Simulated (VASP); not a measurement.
Calculation: LDA (Ceperley-Alder, Perdew-Zunger), VASP's LDA PAW potentials (set 64) (plane waves; VASP).

VASP input:

**POSCAR**
```
ZnGeP2
1
   -2.6903035465     2.6903035465     5.3002762236
    2.6903035465    -2.6903035465     5.3002762236
    2.6903035465     2.6903035465    -5.3002762236
Zn Ge P
2 2 4
Direct
  0.0000000000   0.0000000000   0.0000000000
  0.7500000000   0.2500000000   0.5000000000
  0.5000000000   0.5000000000   0.0000000000
  0.2500000000   0.7500000000   0.5000000000
  0.8750000000   0.8741519604   0.4991519604
  0.1258480396   0.6250000000   0.0008480396
  0.3750000000   0.3758480396   0.5008480396
  0.6241519604   0.1250000000   0.9991519604
```

File KPOINTS:
```
k-points along high-symmetry lines
10
Line-mode
Reciprocal
  0.000000   0.000000   0.000000 ! GAMMA
  0.000000  -0.000000   0.500000 ! X

  0.000000  -0.000000   0.500000 ! X
  0.250000   0.250000   0.250000 ! P

  0.250000   0.250000   0.250000 ! P
  0.000000   0.500000   0.000000 ! N

  0.000000   0.500000   0.000000 ! N
  0.000000   0.000000   0.000000 ! GAMMA

  0.000000   0.000000   0.000000 ! GAMMA
  0.500000   0.500000  -0.500000 ! M

  0.500000   0.500000  -0.500000 ! M
  0.314975   0.685025  -0.314975 ! S

 -0.314975   0.314975   0.314975 ! S_0
  0.000000   0.000000   0.000000 ! GAMMA

  0.000000  -0.000000   0.500000 ! X
 -0.129950   0.129950   0.500000 ! R

  0.500000   0.500000  -0.129950 ! G
  0.500000   0.500000  -0.500000 ! M
```

INCAR:
```
SYSTEM = ZnGeP2
PREC = Accurate; ENCUT = 400; LREAL = .FALSE.
LASPH = .TRUE.; ICHARG = 11
EDIFF = 1E-7; NELM = 100; ALGO = Normal
LMAXMIX = 4
ISMEAR = 0; SIGMA = 0.05
LWAVE = .FALSE.; LCHARG = .FALSE.; LORBIT = 11
```

POTCAR, in this order: Zn Ge_d P (LDA.64 set). Program: vasp_std. Read from the step before: CHGCAR.

Output of the run:

File OSZICAR:
```
       N       E                     dE             d eps       ncg     rms          rms(c)
DAV:   1     0.609573913332E+03    0.60957E+03   -0.29408E+04  9238   0.270E+03
DAV:   2     0.695542822810E+02   -0.54002E+03   -0.52627E+03  7748   0.718E+02
DAV:   3    -0.322990256337E+02   -0.10185E+03   -0.99796E+02  8608   0.190E+02
DAV:   4    -0.384815958644E+02   -0.61826E+01   -0.61532E+01  9473   0.524E+01
DAV:   5    -0.386196076955E+02   -0.13801E+00   -0.13786E+00  9274   0.830E+00
DAV:   6    -0.386242983551E+02   -0.46907E-02   -0.46897E-02 10263   0.137E+00
DAV:   7    -0.386244616989E+02   -0.16334E-03   -0.16333E-03 10215   0.220E-01
DAV:   8    -0.386244681831E+02   -0.64842E-05   -0.64841E-05 10507   0.382E-02
DAV:   9    -0.386244683552E+02   -0.17213E-06   -0.17193E-06  8418   0.555E-03
DAV:  10    -0.386244683639E+02   -0.86475E-08   -0.85775E-08  6654   0.128E-03
   1 F= -.38624468E+02 E0= -.38624468E+02  d E =-.132367E-10
```

### OUTCAR
```
 val. band max:        4.6292035776   @ k =   0.0000   0.0000   0.0000

 cond. band min:       5.6364813333   @ k =   0.4383   0.5617  -0.4383



 k-point     1 :       0.0000    0.0000    0.0000
  band No.  band energies     occupation
      1     -20.4022      2.00000
      2     -20.4013      2.00000
      3     -20.4013      2.00000
      4     -20.3956      2.00000
      5     -20.3895      2.00000
      6     -20.3895      2.00000
      7     -20.3666      2.00000
      8     -20.3627      2.00000
      9     -20.3616      2.00000
     10     -20.3579      2.00000
     11      -8.9044      2.00000
     12      -5.7182      2.00000
     13      -5.7182      2.00000
     14      -5.7175      2.00000
     15      -4.9143      2.00000
     16      -2.6980      2.00000
     17      -2.6891      2.00000
     18      -2.6528      2.00000
     19      -2.6528      2.00000
     20      -2.5943      2.00000
     21      -2.4933      2.00000
     22      -2.4764      2.00000
     23      -2.3212      2.00000
     24      -2.3181      2.00000
     25      -2.2768      2.00000
     26      -2.2768      2.00000
     27      -0.7114      2.00000
     28       0.1569      2.00000
     29       0.1569      2.00000
     30       0.4685      2.00000
     31       0.7532      2.00000
     32       1.8381      2.00000
     33       1.8381      2.00000
     34       4.5448      2.00000
     35       4.5448      2.00000
     36       4.6292      2.00000
     37       5.7846      0.00000
     38       6.0510      0.00000
     39       6.1147      0.00000
     40       7.7005      0.00000
     41       7.7005      0.00000
     42       7.7673      0.00000
     43       9.2763      0.00000

 k-point     2 :       0.0000    0.0000    0.0556
  band No.  band energies     occupation
      1     -20.4023      2.00000
      2     -20.4013      2.00000
      3     -20.4012      2.00000
      4     -20.3956      2.00000
      5     -20.3896      2.00000
      6     -20.3896      2.00000
...
```

The density is held fixed in this step, so its total energy and stress have no physical meaning.

The compound is ZnGeP2 in the chalcopyrite structure. It was relaxed first.
